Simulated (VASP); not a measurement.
Here is the system:

```xyz
8
Lattice="3.4869 0.0000 0.0000 -1.7434 3.0197 0.0000 0.0000 0.0000 11.7634" Properties=species:S:1:pos:R:3 pbc="T T T"
Mn     0.0000     2.0131     1.4704
Mn     1.7434     1.0066     7.3521
Mn     1.7434     1.0066    10.2930
Mn     0.0000     2.0131     4.4113
As     0.0000     0.0000     0.0000
As     0.0000     0.0000     5.8817
As     0.0000     2.0131     8.8226
As     1.7434     1.0066     2.9409
```
Starting moments (μB, in the order of the record's atoms Mn Mn Mn Mn As As As As): 4.0 4.0 4.0 4.0 0.0 0.0 0.0 0.0.

Calculation: LDA (Ceperley-Alder, Perdew-Zunger), VASP's LDA PAW potentials (set 64) (plane waves; VASP). Run with 300 eV cut-off, 4×4×2 Γ-centred mesh, Fermi-Dirac smearing of 0.10 eV, potentials Mn_pv As.

At this cut-off the stress carries a Pulay error, which pulls relaxed volumes low. The moments were started parallel, and other spin orders were not tried in this run.

Q: Which forces act on the atoms, in eV/Å?

A: 
| atom | Fx | Fy | Fz |
|---|---|---|---|
| Mn1 | 0.000 | 0.000 | 0.149 |
| Mn2 | 0.000 | 0.000 | 0.149 |
| Mn3 | 0.000 | 0.000 | -0.149 |
| Mn4 | 0.000 | 0.000 | -0.149 |
| As5 | 0.000 | 0.000 | 0.000 |
| As6 | 0.000 | 0.000 | 0.000 |
| As7 | 0.000 | 0.000 | 0.000 |
| As8 | 0.000 | 0.000 | 0.000 |

Q: Give the stress tensor in GPa (positive for a compressed cell).

A: 
```
 -7.46    0.00    0.00
  0.00   -7.46    0.00
  0.00    0.00  -10.86
```
The pressure is its mean diagonal, -8.59 GPa.

The structure was generated: MnAs was put into an ordered model structure, which need not be its known phase. The cell was not relaxed at this level. The k-mesh is coarse (spacing up to 0.52 per Å, 2π included), so the numbers may not be converged in it.
